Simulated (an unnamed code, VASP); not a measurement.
# Cross-check of CdH2Se2 between VASP and the unnamed code, part 2 of 2

Aim: how closely do two programs agree when they are given the same cell, functional and k mesh? The cell is invented: As first built, before any earlier steps moved the atoms or strained the cell (in the runner's words): Cd for Ca, Se for O in the CaH2O2 structure of space group P-3m1. It may not be a known or stable phase. The two relaxations start from unlike cells of this crystal (the structure described is the unnamed code's start), so only their ends are compared.

VASP 6.6.1 and the unnamed code.

So far: The starting structure; VASP: relaxation of cell and atoms, PBE.

## Step 3: unnamed code: relaxation of cell and atoms, PBE

Level of this step: the unnamed code beside VASP: Kohn-Sham DFT, plane waves, PBE (unnamed code).

The unnamed code runs on its default PAW (the set named soft_2) files.

Its own start cell and the same functional, mesh and smearing now go to the unnamed code, which takes its cutoff from its data sets.

Contents of input.yaml:

```yaml
crystal:
  lattice:
    - [3.9174005606, 0.0, 0.0]
    - [-1.9587002803, 3.3925684023, 0.0]
    - [0.0, 0.0, 5.2768195881]
  atoms:
    - { symbol: Cd, position: [0.0, 0.0, 0.0] }
    - { symbol: H, position: [0.6666666667, 0.3333333333, 0.56084618] }
    - { symbol: H, position: [0.3333333333, 0.6666666667, 0.43915382] }
    - { symbol: Se, position: [0.6666666667, 0.3333333333, 0.76108397] }
    - { symbol: Se, position: [0.3333333333, 0.6666666667, 0.23891603] }
kpoints:
  mp_grid: { grid: [6, 6, 4] }
scf:
  occupations: { method: gaussian, width: 0.03 }
hamiltonian:
  xc: pbe
output:
  forces: true
  stress: true
relax:
  f_tol: 0.02
  max_steps: 60
  cell: {}
```

Run with:

```console
$ dft run input.yaml --threads 2 --pin off --max-ram 4096MiB --backend cpu --events-out ev --progress --plain --runs-dir out
```

Numbers of over 12 decimals in the logs are rounded to 6 here.

The program printed:

```text
Engine: dft, x86_64-unknown-linux-gnu
Pseudopotentials: kind: paw
Pseudopotential: Cd, paw, valence charge 20, recommended cutoff 420 eV (normal), Cd.paw
Pseudopotential: H, paw, valence charge 1, recommended cutoff 420 eV (normal), H.paw
Pseudopotential: Se, paw, valence charge 16, recommended cutoff 420 eV (normal), Se.paw
Functional definition: PBE
  parameter kappa = 0.804
  parameter beta = 0.066725
  exchange = pbe_x(kappa = kappa, mu = beta*pi^2/3)
  correlation = pbe_c(beta = beta)
Crystal: 5 atoms, lattice volume = 70.129 Å³
Basis set: ecut = 420 eV, 1385 PW (Γ), exchange–correlation on 54×54×72 points (8 copies of the dense FFT grid, shifted against one another)
Bands: 33, of which v1, the nominal top of the filled ones, is band 27 counted from 1 (26 counted from 0)
Symmetry: 12 space group operations
Space group: P-3m1 (ITA 164), of the structure as read, at distance tolerance 4.1e-5 Å
k-points: 24 of 144
Non-local potential: Cd, projectors of the file, l = 0: 3, l = 1: 2, l = 2: 2, l = 3: 1
Non-local potential: H, projectors of the file, l = 0: 2, l = 1: 1
Non-local potential: Se, projectors of the file, l = 0: 2, l = 1: 2, l = 2: 3, l = 3: 1
PAW form: soft (Blöchl's): semilocal exchange-correlation on the pseudo side does not see the compensation charge
PAW one-centre angular grid: Cd, 590 points (default); XC on 64 Gauss nodes
PAW one-centre angular grid: H, 110 points (default); XC on 64 Gauss nodes
PAW one-centre angular grid: Se, 590 points (default); XC on 64 Gauss nodes
Initial density: superposition of atomic densities (neutral atoms: chi_scale 0, normalization atom), corrected by the library's trained network
Initial wavefunctions: pseudopotential atomic-orbital guess
Functional: x = pbe(κ = 0.804, μ = 0.219515), c = pbe(β = 0.066725)
SCF iter   1: F=—  HF=-19216.070739 eV  |F-HF|=—  |Δ(HF+E_count)|=         —  Δρ=6.36e-3  dr2=1.27e-2  ethr=1.77e-3  ⟨swp⟩=6.0  Hψ=3232  notcnv=0  defer=1
preconditioner: auto → Resta (q_TF=auto, 2.612 Å⁻¹)  ε∞=3.8  [insulator: Δε(μ)=2.204 eV  Ē_g=13.529 eV  σ=0.030 eV  W_gap=1.00  n_scr=22 (ndim 8)  ℏωp=22.6 eV  f_vac=0.063  D(μ)=0.00/eV (n_scr^D=0)  ε∞_Penn≈3.8]
SCF iter   2: F=—  HF=-19216.070571 eV  |F-HF|=—  |Δ(HF+E_count)|=   1.68e-4  Δρ=3.16e-3  dr2=3.14e-3  ethr=2.35e-5  ⟨swp⟩=2.1  Hψ=1421  notcnv=0  defer=36
SCF iter   3: F=—  HF=-19216.071277 eV  |F-HF|=—  |Δ(HF+E_count)|=   7.06e-4  Δρ=3.34e-4  dr2=6.28e-5  ethr=5.81e-6  ⟨swp⟩=2.0  Hψ=1351  notcnv=0  defer=36
SCF iter   4: F=—  HF=-19216.071315 eV  |F-HF|=—  |Δ(HF+E_count)|=   3.85e-5  Δρ=1.95e-4  dr2=1.47e-5  ethr=1.16e-7  ⟨swp⟩=2.0  Hψ=1308  notcnv=0  defer=36
SCF iter   5: F=—  HF=-19216.071333 eV  |F-HF|=—  |Δ(HF+E_count)|=   1.80e-5  Δρ=4.18e-5  dr2=1.07e-6  ethr=2.73e-8  ⟨swp⟩=2.0  Hψ=1068  notcnv=0  defer=36
SCF iter   6: F=—  HF=-19216.071334 eV  |F-HF|=—  |Δ(HF+E_count)|=   1.09e-6  Δρ=1.55e-5  dr2=1.58e-7  ethr=1.98e-9  ⟨swp⟩=2.0  Hψ=1263  notcnv=0  defer=36
SCF iter   7: F=-19216.071335 eV  HF=-19216.071335 eV  |F-HF|=1.04e-8  |Δ(HF+E_count)|=   1.56e-7  Δρ=7.64e-6  dr2=2.86e-8  ethr=1.85e-10  ⟨swp⟩=4.0  Hψ=2675  notcnv=0
SCF 1 converged in 7 iterations: F = -19216.071335 eV  dr2 = 2.86e-8
  greatest PAW one-centre occupation: 1.000 electrons in one spin orbital (limit 2), on the Cd atom at site 0 (counted from 0), in its partial waves of l = 0
relax step   1: F+E_penalty+E_count = -19216.07133457 eV  Δ(F+E_penalty+E_count) = +0.000e0 eV  max|allowed force component| = 2.544e1 eV/Å  Δτ_max = 0.0000 Å  P = +63.106 GPa  Ω = 70.129 Å³  (7 SCF iters, dr2 threshold 1.00e-7 eV, accepted)
[...]
relax step  12: F+E_penalty+E_count = -19225.13462062 eV  Δ(F+E_penalty+E_count) = -5.929e-4 eV  max|allowed force component| = 2.763e-2 eV/Å  Δτ_max = 0.0341 Å  P = +0.056 GPa  Ω = 109.764 Å³  energy of the carried Pulay correction = -3.603e-3 eV  (6 SCF iters, dr2 threshold 3.93e-7 eV, accepted)
[...]
relax step  13: F+E_penalty+E_count = -19225.13460945 eV  Δ(F+E_penalty+E_count) = +1.117e-5 eV  max|allowed force component| = 2.894e-3 eV/Å  Δτ_max = 0.0074 Å  P = +0.000 GPa  Ω = 110.158 Å³  energy of the carried Pulay correction = -3.781e-3 eV  (5 SCF iters, dr2 threshold 8.68e-8 eV, accepted)
[...]
relax step  14: F+E_penalty+E_count = -19225.13447681 eV  Δ(F+E_penalty+E_count) = +1.326e-4 eV  max|allowed force component| = 7.436e-3 eV/Å  Δτ_max = 0.0083 Å  P = +0.020 GPa  Ω = 110.485 Å³  energy of the carried Pulay correction = -3.931e-3 eV  (8 SCF iters, accepted)
[...]
relax step  15: F+E_penalty+E_count = -19225.13900068 eV  Δ(F+E_penalty+E_count) = -4.524e-3 eV  max|allowed force component| = 1.288e-2 eV/Å  Δτ_max = 0.0000 Å  P = +0.019 GPa  Ω = 110.485 Å³  stress off target by 3.86e-2 GPa  SCF on the basis re-selected at this cell (its energy is not comparable with the rows above)  (9 SCF iters)
basis re-selected at this cell: Δ(F+E_penalty+E_count) = -4.524e-3 eV, ΔP = -0.001 GPa vs the last step (what re-selecting the basis moved, of the pressure what is left beyond the Pulay correction that the steps carried, after the strain that the cell walked since its last selection, with what the two solves' SCF thresholds leave and, on support functions, any second-order correction that the steps lacked; it is no m [...]
SCF converged after 9 iterations
Free energy (F): -19225.139001 eV
Harris-Foulkes:  -19225.139001 eV  (|F-HF|=3.64e-12)
Internal energy: -19225.139001 eV  (E = F + TS)
E sigma→0 (E₀):  -19225.139001 eV
Fermi energy:    4.997720 eV
--- Per-component energies (eV) ---
  E_band       = -1430.698673
  E_kinetic    = 766.182894
  E_local      = -10765.221813  (includes V_loc(G=0)·N_el)
  E_nonlocal   = -1153.893428
  E_hartree    = 5132.934700
  E_xc         = -401.215041
  E_vxc        = -438.544767  (∫ρ·V_xc dr)
  E_paw        = -7907.913736  (= ΣΔE_a)
  E_vpaw       = -105.087145  (= ΣTr[D̂ρ^β])
  E_aug_tail   = -0.003612  (compensation charges beyond the density's cutoff)
  E_ewald      = -4896.008965
  E_smearing   = -0.000000  (= −TS)
  E_closure    = 0.000000  (closes the sum)
  Σ components = -19225.139001   (vs F -19225.139001, Δ=0.00e0)
--- Forces (eV/Å), atoms counted from 1 ---
  atom   1  Cd     0.00000000    -0.00000000     0.00000000
  atom   2  H     -0.00000000    -0.00000000     0.00645641
  atom   3  H      0.00000000     0.00000000    -0.00645641
  atom   4  Se    -0.00000000     0.00000000    -0.01287762
  atom   5  Se     0.00000000    -0.00000000     0.01287762
  max |Σ_I F_I| component: 5.78e-19 eV/Å
--- Stress (GPa, compression-positive) ---
        0.008528       0.000000       0.000000
       -0.000000       0.008528       0.000000
       -0.000000       0.000000       0.038558
  P = ⅓ Tr σ = 0.0185 GPa (0.185 kbar)
--- Relaxed structure (13 steps of the walk, 13 accepted, 2 SCFs on fresh bases) ---
  F+E_penalty+E_count = -19225.13900068 eV   max|allowed force component| = 1.288e-2 eV/Å   (the final SCF, on the basis selected at the relaxed cell)
  cell:  # Å, volume = 110.4848 Å³
    - [4.424143, 0, 0]
    - [-2.212072, 3.831420, 0]
    - [0, 0, 6.517988]
  atoms:
    - { symbol: Cd, position: [0, 0, -5.917394378613877e-19] }
    - { symbol: H, position: [0.666667, 0.333333, 0.573777] }
    - { symbol: H, position: [0.333333, 0.666667, 0.426223] }
    - { symbol: Se, position: [0.666667, 0.333333, 0.801618] }
    - { symbol: Se, position: [0.333333, 0.666667, 0.198382] }
```

Wall time 35 s (2 threads of Intel Xeon Platinum 8259CL at 2.50GHz (Skylake/Cascade Lake), shared host); peak memory 0.5 GiB.

## Step 4: Differences

Known differences besides the potentials themselves: the data sets hold 54 valence electrons in the unnamed code (on its default PAW (the set named soft_2) files) and 26 in VASP; the cutoff is 420 eV in the unnamed code and 500 eV in VASP; the unnamed code adds a Pulay correction to the stress that steers its cell, VASP none. Total energies have different zeros and are not compared.

Compared:

| quantity | unnamed code | VASP | difference |
| --- | --- | --- | --- |
| volume (Å³) | 110.48 | 109.59 | +0.82 % |
| edge a after relaxation, in the typed setting (Å) | 4.424 | 4.427 | -0.06 % |
| edge c after relaxation, in the typed setting (Å) | 6.518 | 6.457 | +0.94 % |

## Step 5: Results

- difference in edge c after relaxation, in the typed setting (relaxation of cell and atoms, PBE): 0.94 %

In words: The difference in edge c after relaxation, in the typed setting is 0.94 % (relaxation of cell and atoms, PBE), within the 1.2 % picked in this series as the mark of a large difference, as far as the stopping tolerances let one tell. The data sets hold unlike numbers of valence electrons (54 in the unnamed code and 26 in VASP), so part of the differences may come from the potentials. Such differences can come from data sets, numerical settings and the points named under the comparisons, not from the functional's error against experiment.

[Lines on the potential files, build, host, timing and source positions are cut from VASP's logs without a mark.]

[Logs are printed without paths, hosts, clocks, repeated set-up lines and the standing remarks that a program may print on its own settings, such as how far it seeks lower states.]

[Hosts, paths, dates, database ids (printed as entryN), source tags and the programs' standing remarks are cut or masked in the printed files.]

[VASP runs that did not converge can be left out without a line of their own.]
